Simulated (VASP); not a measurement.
Level of theory: PBE GGA, VASP's PBE PAW potentials (set 64) (plane waves; VASP).

A VASP calculation is set up with these files.

KPOINTS:
```
Automatic
0
Gamma
  7 7 7
0 0 0
```

### INCAR
```
# general
SYSTEM   =  Na2S
PREC     =  Accurate
ENCUT    =  500
LREAL    =  .FALSE.
LASPH    =  .TRUE.   # aspherical one-centre terms

# electronic loop
EDIFF    =  1E-6   # SCF stop (eV)
NELM     =  100   # most electronic steps
ALGO     =  Normal   # blocked Davidson

# smearing
ISMEAR   =  0   # Gaussian
SIGMA    =  0.05   # width (eV)

# functional
GGA      =  PE   # PBE

# ions
IBRION   =  2   # conjugate gradients
NSW      =  40
ISIF     =  3   # ions, shape and volume
EDIFFG   =  -0.02   # ionic stop
PSTRESS  =  200   # kbar

# output
LWAVE    =  .FALSE.
LCHARG   =  .FALSE.
```

POSCAR:
```
Na2S
1
    0.0000000000     2.9329355207     2.9329355207
    2.9329355207     0.0000000000     2.9329355207
    2.9329355207     2.9329355207     0.0000000000
Na S
2 1
Direct
  0.2500000000   0.2500000000   0.2500000000
  0.7500000000   0.7500000000   0.7500000000
  0.0000000000   0.0000000000   0.0000000000
```

POTCAR, in this order: Na_pv S (PBE.64 set). Program: vasp_std.

Predict the energy per atom (σ→0, without the pressure–volume term) and band gap (on the k-mesh).

| Property | Value |
|---|---|
| energy per atom (σ→0) | -3.011 eV/atom |
| band gap (on the k-mesh) | 3.75 eV |

### OSZICAR
```
...
DAV:   7    -0.902534692351E+01    0.82794E-01   -0.33638E-01   626   0.359E+00    0.247E+00
DAV:   8    -0.903113806529E+01   -0.57911E-02   -0.14149E-02   602   0.150E+00    0.228E-01
DAV:   9    -0.903215070391E+01   -0.10126E-02   -0.30721E-03   728   0.754E-01    0.153E-01
DAV:  10    -0.903230417062E+01   -0.15347E-03   -0.48619E-04   578   0.179E-01    0.624E-02
DAV:  11    -0.903232700280E+01   -0.22832E-04   -0.72148E-05   626   0.131E-01    0.394E-02
DAV:  12    -0.903233085578E+01   -0.38530E-05   -0.17646E-05   596   0.246E-02    0.282E-02
DAV:  13    -0.903233035123E+01    0.50455E-06   -0.59893E-07   574   0.647E-03
   1 F= -.27335429E+01 E0= -.27335429E+01  d E =-.273354E+01
```

The compound is Na2S in the antifluorite structure. It was relaxed first under an external pressure of 20 GPa. Antifluorite is the phase at ambient pressure; at 20 GPa real Na2S takes a denser structure, so this cell is held in its low-pressure structure by symmetry. F and E0 in the last line of OSZICAR include the pressure–volume term, while the energy in the table doesn't.
